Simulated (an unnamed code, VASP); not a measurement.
# Pb8N (Pb(100)-c(2x2)-N, bridge site): VASP beside the unnamed code, part 2 of 3

Aim: how closely do two programs agree when they are given the same cell, functional and k mesh? The structure shown is the end of the VASP relaxation below.

VASP 6.6.1 and the unnamed code.

So far: Starting point; VASP: relaxation, PBE.

## 3. The unnamed code: single point, PBE

Level of this step: the unnamed code beside VASP: Kohn-Sham DFT, plane waves, PBE (unnamed code).

The unnamed code runs on its default PAW (the set named soft_2) files.

The same cell, functional, mesh and smearing now go to the unnamed code, which takes its cutoff from its data sets.

File input.yaml:

```yaml
crystal:
  lattice:
    - [4.95, 0.0, 0.0]
    - [0.0, 4.95, 0.0]
    - [0.0, 0.0, 25.77941629]
  atoms:
    - { symbol: Pb, position: [0.00650816, 0.50650816, 0.32383735], spin: 0.6 }
    - { symbol: Pb, position: [0.49349184, 0.99349184, 0.32383735], spin: 0.6 }
    - { symbol: Pb, position: [0.00116458, 0.99883542, 0.42040344], spin: 0.6 }
    - { symbol: Pb, position: [0.49883542, 0.50116458, 0.42040344], spin: 0.6 }
    - { symbol: Pb, position: [0.00715653, 0.50715653, 0.52012588], spin: 0.6 }
    - { symbol: Pb, position: [0.49284347, 0.99284347, 0.52012588], spin: 0.6 }
    - { symbol: Pb, position: [0.99816422, 0.00183578, 0.6279846], spin: 0.6 }
    - { symbol: Pb, position: [0.50183578, 0.49816422, 0.6279846], spin: 0.6 }
    - { symbol: "N", position: [0.25, 0.75, 0.67542236], spin: 0.6 }
hamiltonian:
  xc: pbe
  pseudopotentials: { kind: paw }
magnetization:
  spin_polarized: true
kpoints:
  mp_grid: { grid: [6, 6, 1] }
scf:
  occupations: { method: fermi_dirac, width: 0.1 }
  n_extra_bands: 10
efield:
  axis: 3
  dipole_correction: true
  ramp_width: 0.04
output:
  forces: true
  eigenvalues: true
```

Run with:

```console
> dft run input.yaml --threads 4 --pin off --max-ram 9216MiB --backend cpu --events-out ev --progress --plain --runs-dir out
```

Numbers of over 12 decimals in the logs are rounded to 6 here.

What it wrote:

```text
Warning: the band count 69 (scf.n_extra_bands) hosts the net moment |M| = 5.4000 μB (N_el = 117) but caps the reachable moment at 2·n_bands − N_el = 21.0000 μB, below the 74 bands that the automatic rule leaves for it — a moment growing past the seed, or the majority channel's smearing tail, pins there with fewer empty majority states than that count leaves; raise or omit scf.n_extra_bands unless the cap is intended
scf.n_extra_bands = 10 over 59 filled bands (N_el = 117.0): the run solves 69 bands
Engine: dft, aarch64-unknown-linux-gnu
Pseudopotentials: kind: paw
Pseudopotential: Pb, paw, valence charge 14, recommended cutoff 420 eV (normal), Pb.paw
Pseudopotential: N, paw, valence charge 5, recommended cutoff 420 eV (normal), N.paw
Functional definition: PBE
  parameter kappa = 0.804
  parameter beta = 0.066725
  exchange = pbe_x(kappa = kappa, mu = beta*pi^2/3)
  correlation = pbe_c(beta = beta)
Crystal: 9 atoms, lattice volume = 631.660 Å³
Basis set: ecut = 420 eV, 12387 PW (Γ), exchange–correlation on 72×72×360 points (8 copies of the dense FFT grid, shifted against one another)
Bands: 69, of which v1, the nominal top of the filled ones, is band 59 counted from 1 (58 counted from 0)
Symmetry: 4 space group operations
k-points: 13 of 36
Non-local potential: Pb, projectors of the file, l = 0: 2, l = 1: 2, l = 2: 2, l = 3: 2
Non-local potential: N, projectors of the file, l = 0: 2, l = 1: 2, l = 2: 1
PAW form: soft (Blöchl's): semilocal exchange-correlation on the pseudo side does not see the compensation charge
PAW one-centre angular grid: Pb, 590 points (default); XC on 64 Gauss nodes
PAW one-centre angular grid: N, 110 points (default); XC on 64 Gauss nodes
Initial density: superposition of atomic densities (neutral atoms: chi_scale 0, normalization atom)
Starting moments: Σ|m| = 5.4 μB on 9 of 9 sites
Initial wavefunctions: pseudopotential atomic-orbital guess
Functional: x = pbe(κ = 0.804, μ = 0.219515), c = pbe(β = 0.066725)
SCF iter   1: F=—  HF=-95635.600411 eV  |F-HF|=—  |Δ(HF+E_count)|=         —  Δρ=2.93e-2 (↑2.41e-2 ↓2.93e-2)  dr2=3.45e1  dr2_m=1.35e0  M=0.392 μB ∫|m|=0.441 μB  β_m=0.30  ethr=3.10e-3  p=0.000 e·Å  D=3.50e-8 V/Å  ΔV_dip=-0.00 eV  dr2_dipole=9.47e0  V_vac-E_F(+/−)=5.13/5.13 eV  ⟨swp⟩=8.3  Hψ=8712  notcnv=0
efield: sawtooth ramp at fractional position 0.9796 (placed from the atoms, in the widest stretch of the axis that holds none; the zero of the levels goes with the place), width 0.0400; the density the first Hamiltonian is built on has a dipole p = 0.000 e·Å; the dipole correction subtracts the counter field D = 3.50e-8 V/Å, which shifts the + side's vacuum level by -0.00 eV against the − side's; the planar-averaged density in the ramp window peaks in size at 5.1e-7 e/Å³
preconditioner: auto → LDOS  [metal: Δε(μ)=0.019 eV  Ē_g=14.982 eV  σ=0.100 eV  W_gap=0.05  n_scr=104 (ndim 8)  ℏωp=16.0 eV  f_vac=0.524  D(μ)=3.97/eV (n_scr^D=8)]
spin=Collinear: LDOS preconditioning applied to the charge; magnetization (m = ρ↑ − ρ↓) channel mixes plain (no charge-response kernel on spin).
SCF iter   2: F=—  HF=-95632.385034 eV  |F-HF|=—  |Δ(HF+E_count)|=    3.22e0  Δρ=1.63e-2 (↑1.39e-2 ↓1.63e-2)  dr2=1.03e1  dr2_m=6.57e-1  M=0.297 μB ∫|m|=0.343 μB  β_m=0.30  ethr=3.10e-3  p=-0.098 e·Å  D=-2.79e-2 V/Å  ΔV_dip=0.72 eV  dr2_dipole=3.35e0  V_vac-E_F(+/−)=5.47/4.75 eV  ⟨swp⟩=3.3  Hψ=3023  notcnv=0  defer=6  κ⁻¹=1.0e0(r=1)
SCF iter   3: F=—  HF=-95631.989794 eV  |F-HF|=—  |Δ(HF+E_count)|=   3.95e-1  Δρ=1.40e-2 (↑1.40e-2 ↓1.38e-2)  dr2=1.16e1  dr2_m=3.02e-1  M=0.477 μB ∫|m|=0.503 μB  β_m=0.30  ethr=3.10e-3  p=-0.254 e·Å  D=-7.28e-2 V/Å  ΔV_dip=1.88 eV  dr2_dipole=3.33e0  V_vac-E_F(+/−)=5.81/3.93 eV  ⟨swp⟩=3.4  Hψ=3164  notcnv=0  defer=8  κ⁻¹=5.9e-3(r=2)
SCF iter   4: F=—  HF=-95631.594655 eV  |F-HF|=—  |Δ(HF+E_count)|=   3.95e-1  Δρ=5.96e-3 (↑5.55e-3 ↓5.96e-3)  dr2=3.87e-1  dr2_m=1.61e-1  M=0.292 μB ∫|m|=0.333 μB  β_m=0.30  ethr=3.10e-3  p=-0.181 e·Å  D=-5.19e-2 V/Å  ΔV_dip=1.34 eV  dr2_dipole=1.63e-1  V_vac-E_F(+/−)=5.61/4.27 eV  ⟨swp⟩=2.2  Hψ=2349  notcnv=0  defer=5  κ⁻¹=3.7e-4(r=3)
SCF iter   5: F=—  HF=-95631.652541 eV  |F-HF|=—  |Δ(HF+E_count)|=   5.79e-2  Δρ=5.33e-3 (↑4.35e-3 ↓5.33e-3)  dr2=8.85e-1  dr2_m=8.34e-2  M=0.228 μB ∫|m|=0.271 μB  β_m=0.30  ethr=3.31e-4  p=-0.199 e·Å  D=-5.70e-2 V/Å  ΔV_dip=1.47 eV  dr2_dipole=3.21e-1  V_vac-E_F(+/−)=5.53/4.06 eV  ⟨swp⟩=2.1  Hψ=2704  notcnv=0  defer=6  κ⁻¹=7.4e-5(r=4)
SCF iter   6: F=—  HF=-95631.615147 eV  |F-HF|=—  |Δ(HF+E_count)|=   3.74e-2  Δρ=2.76e-3 (↑2.76e-3 ↓2.68e-3)  dr2=9.58e-3  dr2_m=4.14e-2  M=0.217 μB ∫|m|=0.259 μB  β_m=0.30  ethr=3.31e-4  p=-0.229 e·Å  D=-6.55e-2 V/Å  ΔV_dip=1.69 eV  dr2_dipole=2.85e-4  V_vac-E_F(+/−)=5.59/3.90 eV  ⟨swp⟩=2.0  Hψ=2123  notcnv=0  defer=6  κ⁻¹=1.9e-5(r=5)
SCF iter   7: F=—  HF=-95631.623072 eV  |F-HF|=—  |Δ(HF+E_count)|=   7.93e-3  Δρ=1.95e-3 (↑1.93e-3 ↓1.95e-3)  dr2=4.76e-4  dr2_m=2.17e-2  M=0.185 μB ∫|m|=0.230 μB  β_m=0.30  ethr=8.18e-6  p=-0.236 e·Å  D=-6.77e-2 V/Å  ΔV_dip=1.75 eV  dr2_dipole=1.00e-6  V_vac-E_F(+/−)=5.59/3.85 eV  ⟨swp⟩=2.0  Hψ=2465  notcnv=0  defer=6  κ⁻¹=2.4e-6(r=6)
[...]
SCF iter  11: F=—  HF=-95631.633422 eV  |F-HF|=—  |Δ(HF+E_count)|=   8.28e-4  Δρ=1.66e-4 (↑1.50e-4 ↓1.66e-4)  dr2=3.80e-5  dr2_m=1.41e-4  M=0.042 μB ∫|m|=0.064 μB  β_m=0.90  ethr=5.80e-9  p=-0.240 e·Å  D=-6.87e-2 V/Å  ΔV_dip=1.77 eV  dr2_dipole=3.32e-6  V_vac-E_F(+/−)=5.59/3.82 eV  ⟨swp⟩=4.3  Hψ=5442  notcnv=0  defer=6
SCF iter  12: F=—  HF=-95631.633710 eV  |F-HF|=—  |Δ(HF+E_count)|=   2.87e-4  Δρ=8.65e-5 (↑8.65e-5 ↓8.15e-5)  dr2=5.44e-5  dr2_m=3.46e-5  M=0.021 μB ∫|m|=0.031 μB  β_m=0.94  ethr=5.80e-9  p=-0.240 e·Å  D=-6.88e-2 V/Å  ΔV_dip=1.77 eV  dr2_dipole=1.08e-6  V_vac-E_F(+/−)=5.60/3.82 eV  ⟨swp⟩=4.1  Hψ=5416  notcnv=0  defer=6
SCF iter  13: F=—  HF=-95631.633790 eV  |F-HF|=—  |Δ(HF+E_count)|=   8.01e-5  Δρ=3.33e-5 (↑3.33e-5 ↓3.31e-5)  dr2=1.01e-5  dr2_m=5.19e-6  M=0.006 μB ∫|m|=0.010 μB  β_m=0.97  ethr=5.80e-9  p=-0.240 e·Å  D=-6.88e-2 V/Å  ΔV_dip=1.77 eV  dr2_dipole=4.63e-8  V_vac-E_F(+/−)=5.59/3.82 eV  ⟨swp⟩=4.0  Hψ=4539  notcnv=0  defer=6
SCF iter  14: F=—  HF=-95631.633800 eV  |F-HF|=—  |Δ(HF+E_count)|=   1.03e-5  Δρ=1.46e-5 (↑1.46e-5 ↓1.18e-5)  dr2=8.57e-7  dr2_m=8.92e-7  M=0.002 μB ∫|m|=0.003 μB  β_m=0.99  ethr=5.80e-9  p=-0.240 e·Å  D=-6.88e-2 V/Å  ΔV_dip=1.77 eV  dr2_dipole=3.15e-9  V_vac-E_F(+/−)=5.59/3.82 eV  ⟨swp⟩=3.0  Hψ=3515  notcnv=0  defer=6
SCF iter  15: F=—  HF=-95631.633803 eV  |F-HF|=—  |Δ(HF+E_count)|=   2.56e-6  Δρ=5.82e-6 (↑4.57e-6 ↓5.82e-6)  dr2=4.32e-7  dr2_m=1.05e-7  M=0.001 μB ∫|m|=0.001 μB  β_m=0.93  ethr=7.32e-10  p=-0.240 e·Å  D=-6.87e-2 V/Å  ΔV_dip=1.77 eV  dr2_dipole=7.64e-9  V_vac-E_F(+/−)=5.59/3.82 eV  ⟨swp⟩=3.1  Hψ=3636  notcnv=0  defer=6
SCF iter  16: F=—  HF=-95631.633803 eV  |F-HF|=—  |Δ(HF+E_count)|=   2.16e-7  Δρ=1.74e-6 (↑1.26e-6 ↓1.74e-6)  dr2=4.58e-8  dr2_m=6.55e-9  M=0.000 μB ∫|m|=0.000 μB  β_m=0.83  ethr=8.55e-11  p=-0.240 e·Å  D=-6.87e-2 V/Å  ΔV_dip=1.77 eV  dr2_dipole=9.20e-11  V_vac-E_F(+/−)=5.59/3.82 eV  ⟨swp⟩=7.5  Hψ=9488  notcnv=0
SCF iter  17: F=—  HF=-95631.633803 eV  |F-HF|=—  |Δ(HF+E_count)|=   2.65e-8  Δρ=4.75e-7 (↑4.75e-7 ↓4.08e-7)  dr2=1.83e-9  dr2_m=9.38e-10  M=0.000 μB ∫|m|=0.000 μB  β_m=0.91  ethr=3.92e-11  p=-0.240 e·Å  D=-6.87e-2 V/Å  ΔV_dip=1.77 eV  dr2_dipole=4.74e-10  V_vac-E_F(+/−)=5.59/3.82 eV  ⟨swp⟩=4.2  Hψ=5472  notcnv=0
SCF iter  18: F=-95631.633803 eV  HF=-95631.633803 eV  |F-HF|=1.16e-10  |Δ(HF+E_count)|=   3.25e-9  Δρ=1.47e-7 (↑1.47e-7 ↓1.27e-7)  dr2=4.35e-10  dr2_m=5.23e-11  M=0.000 μB ∫|m|=0.000 μB  ethr=1.57e-12  p=-0.240 e·Å  D=-6.87e-2 V/Å  ΔV_dip=1.77 eV  dr2_dipole=1.23e-11  V_vac-E_F(+/−)=5.59/3.82 eV  ⟨swp⟩=3.2  Hψ=3856  notcnv=0
SCF 1 converged in 18 iterations: F = -95631.633803 eV  dr2 = 4.35e-10
  greatest PAW one-centre occupation: 0.979 electrons in one spin orbital (limit 2), on the Pb atom at site 7 (counted from 0), in its partial waves of l = 2
WARN: the starting moments were not kept: the SCF closed with an absolute magnetisation of 1.8e-5 μB, where they sum to 5.4 μB in size (9 sites). That is at most 0.1 of that sum. Measured as dr2_m measures the in/out step, that magnetisation stands 3.2e-11 eV from none, at or under the dr2_threshold of 1.0e-7 eV: it is no larger than a step whose dr2_m would equal this threshold. The system may hold no moment; this S [...]
SCF converged after 18 iterations
Magnetization: 0.0000 μB (58.5000 up, 58.5000 down)
Absolute magnetization: 0.0000 μB (∫|ρ↑−ρ↓|, with the PAW one-centre terms)
Spin contamination: 0.0000 ħ² per cell (⟨S²⟩ above its minimum at these occupations)
Per-site moments (μB) at R_I (Å): [(9.961792903288147e-7, 1.406237), (9.96179290343815e-7, 1.406237), (-6.74810875909989e-7, 1.437074), (-6.74810876018614e-7, 1.437074), (5.867530806222864e-7, 1.402493), (5.867530806041068e-7, 1.402493), (4.7839114761054516e-8, 0.885049), (4.7839114806675876e-8, 0.885049), (-2.631529411118478e-6, 0.885049)]
Free energy (F): -95631.633803 eV
Harris-Foulkes:  -95631.633803 eV  (|F-HF|=1.16e-10)
Internal energy: -95631.475474 eV  (E = F + TS)
E sigma→0 (E₀):  -95631.554638 eV
Entropy (-TS):   -0.158329 eV (-17.592 meV/atom)
Fermi energy:    1.425597 eV
Dipole field:    D = -0.068737 V/Å  (p = -0.239945 e·Å, saw-weighted, corrected)
Work function:   Φ+ = 5.5941 eV   Φ− = 3.8221 eV
Levels:          The Fermi level and band energies are counted from a zero that moves with the ramp; work functions are not
--- Per-component energies (eV) ---
  E_band       = -1370.496555
  E_kinetic    = 2429.955904
  E_local      = -83650.255886  (includes V_loc(G=0)·N_el)
  E_nonlocal   = 2843.879026
  E_hartree    = 40417.419828
  E_xc         = -1819.873626
  E_vxc        = -1127.463805  (∫ρ·V_xc dr)
  E_paw        = -83371.996524  (= ΣΔE_a)
  E_vpaw       = -2697.758443  (= ΣTr[D̂ρ^β])
  E_aug_tail   = 0.000470  (compensation charges beyond the density's cutoff)
  E_efield     = 0.008247  (sawtooth field / dipole correction)
  E_vefield    = -3.693619  (∫n·V_field dr)
  E_ewald      = 27519.387088
  E_smearing   = -0.158329  (= −TS)
  E_closure    = 0.000000  (closes the sum)
  Σ components = -95631.633803   (vs F -95631.633803, Δ=0.00e0)
--- Forces (eV/Å), atoms counted from 1 ---
  atom   1  Pb    -0.00941248    -0.00941248     0.00541706
  atom   2  Pb     0.00941248     0.00941248     0.00541706
  atom   3  Pb     0.00653315    -0.00653315    -0.02171807
  atom   4  Pb    -0.00653315     0.00653315    -0.02171807
  atom   5  Pb    -0.00766029    -0.00766029    -0.01004768
  atom   6  Pb     0.00766029     0.00766029    -0.01004768
  atom   7  Pb     0.19439815    -0.19439815     0.19559806
  atom   8  Pb    -0.19439815     0.19439815     0.19559806
  atom   9  N     -0.00000000    -0.00000000    -0.33849393
  max |Σ_I F_I| component: 4.81e-6 eV/Å
--- Band table (eV; the first three rows and the last of 26) ---
  k-point 0 ↑: bands = [... 55 lower, 0.4207, 0.5441, 1.1041, 1.2252, 2.1620, 2.4130, 2.4450, 2.4919, ... 6 higher]
  k-point 1 ↑: bands = [... 55 lower, 0.4688, 0.6221, 1.1358, 1.2437, 1.6955, 2.4910, 2.9480, 3.0784, ... 6 higher]
  k-point 2 ↑: bands = [... 55 lower, 0.5028, 0.9348, 1.0890, 1.4595, 1.8814, 2.0073, 2.1199, 2.5122, ... 6 higher]
  k-point 12 ↓: bands = [... 55 lower, -0.7701, -0.4570, 0.5919, 1.4862, 1.8068, 2.7356, 2.8691, 3.5168, ... 6 higher]
```

Run time: 52 s. Hardware: 4 threads of Arm Neoverse V1, shared host; peak memory 1.7 GiB; 3.5 min of CPU time.

In the SCF lines HF is the Harris–Foulkes energy and dr2 the Hartree energy of the density residual, in eV; the loop may stop once dr2 is under the threshold and the program's other checks hold. Hψ counts applications of the Hamiltonian.

## 4. Side by side

Known differences besides the potentials themselves: the data sets hold 117 valence electrons in the unnamed code (default PAW (the set named soft_2) files) and 37 in VASP; the cutoff is 420 eV in the unnamed code and 400 eV in VASP (PREC = Normal); VASP leaves aspherical gradient terms in its spheres out (LASPH is not set), the unnamed code keeps them. Total energies have different zeros and are not compared.

At this near-relaxed geometry the largest component of a force difference is 361 meV/Å. VASP's last cycles still show a density residual of 5e-03, so its state may not be settled.

## 5. VASP: band structure, PBE

With cell and atoms fixed, the geometry can't cause a difference; cores, projectors, grids and the points listed under the comparison can.

File INCAR:

```
SYSTEM = Pb8N
PREC = Normal
ENCUT = 400
EDIFF = 1E-06
NELM = 120
ISMEAR = -1
SIGMA = 0.1
LREAL = .FALSE.
ALGO = Fast
GGA = PE
NBANDS = 49
ISPIN = 2
MAGMOM = 0.6 0.6 0.6 0.6 0.6 0.6 0.6 0.6 0.6
LORBIT = 11
LWAVE = .TRUE.
LCHARG = .TRUE.
IDIPOL = 3
LDIPOL = .TRUE.
DIPOL = 0.5 0.5 0.496
LVHAR = .TRUE.
LVACPOTAV = .TRUE.
LELF = .TRUE.
NEDOS = 1500
```

File POSCAR:

```
Pb8N
1.0
    4.9500000000      0.0000000000      0.0000000000
    0.0000000000      4.9500000000      0.0000000000
    0.0000000000      0.0000000000     25.7794162949
Pb N
8 1
Direct
    0.0065081618      0.5065081618      0.3238373530
    0.4934918382      0.9934918382      0.3238373530
    0.0011645819      0.9988354181      0.4204034368
    0.4988354181      0.5011645819      0.4204034368
    0.0071565349      0.5071565349      0.5201258772
    0.4928434651      0.9928434651      0.5201258772
    0.9981642175      0.0018357825      0.6279846001
    0.5018357825      0.4981642175      0.6279846001
    0.2500000000      0.7500000000      0.6754223568
```

File KPOINTS:

```
Automatic mesh
0
Gamma
6 6 1
0 0 0
```

File KPOINTS_OPT:

```
Line mode
14
Line-mode
Reciprocal
  0.50000000   0.50000000   0.00000000 M
  0.00000000   0.00000000   0.00000000 GAMMA

  0.00000000   0.00000000   0.00000000 GAMMA
  0.00000000   0.50000000   0.00000000 X

  0.00000000   0.50000000   0.00000000 X
  0.50000000   0.50000000   0.00000000 M
```

The projector-augmented-wave data sets are Pb and N (PBE family, release 64).

Run with:

```console
> mpirun -np 4 vasp_std
```

What it wrote:

```text
[banner, memory and clock lines left out]
running    4 mpi-ranks, on    1 nodes
[...]
LDA part: xc-table for (Slater+PW92), standard interpolation
|                                                                             |
|           W    W    AA    RRRRR   N    N  II  N    N   GGGG   !!!           |
|           W    W   A  A   R    R  NN   N  II  NN   N  G    G  !!!           |
|           W    W  A    A  R    R  N N  N  II  N N  N  G       !!!           |
|           W WW W  AAAAAA  RRRRR   N  N N  II  N  N N  G  GGG   !            |
|           WW  WW  A    A  R   R   N   NN  II  N   NN  G    G                |
|           W    W  A    A  R    R  N    N  II  N    N   GGGG   !!!           |
|                                                                             |
|     The number of bands has been changed from the values supplied in        |
|     The orbitals not found in the WAVECAR file will be initialized with     |
|     random numbers, which is usually adequate. For correlated               |
[...]
1 F= -.33182837E+02 E0= -.33103498E+02  d E =-.158678E+00  mag=    -0.0000
 Start KPOINTS_OPT (optional k-point list driver)
k-point batch [1-13\42]
       N       E                     dE             ncg
DAV:   1    -0.363012430967E+03   -0.66617E+04     2704
DAV:   2    -0.257398210858E+04   -0.22110E+04     3616
DAV:   3    -0.288572037648E+04   -0.31174E+03     3520
DAV:   4    -0.290093012683E+04   -0.15210E+02     3640
DAV:   5    -0.290123598749E+04   -0.30586E+00     3660
DAV:   6    -0.290124478327E+04   -0.87958E-02     3668
DAV:   7    -0.290124513999E+04   -0.35672E-03     3752
DAV:   8    -0.290124515295E+04   -0.12965E-04     3420
DAV:   9    -0.290124515357E+04   -0.61124E-06     2672
[...]
k-point batch [40-42\42]
       N       E                     dE             ncg
DAV:   1     0.718796403767E+04   -0.28164E+04      624
DAV:   2     0.669319652217E+04   -0.49477E+03      832
DAV:   3     0.662970544864E+04   -0.63491E+02      824
DAV:   4     0.662636813559E+04   -0.33373E+01      864
DAV:   5     0.662630674501E+04   -0.61391E-01      832
DAV:   6     0.662630453594E+04   -0.22091E-02      872
DAV:   7     0.662630444420E+04   -0.91741E-04      856
DAV:   8     0.662630444139E+04   -0.28122E-05      760
DAV:   9     0.662630444122E+04   -0.16993E-06      592
 writing wavefunctions
```

[end of part 2 of 3]

[Lines on the potential files, build, host, timing and source positions are cut from VASP's logs without a mark.]

[Logs are printed without paths, hosts, clocks, repeated set-up lines and the standing remarks that a program may print on its own settings, such as how far it seeks lower states.]

[Hosts, paths, dates, database ids (printed as entryN), source tags and the programs' standing remarks are cut or masked in the printed files.]
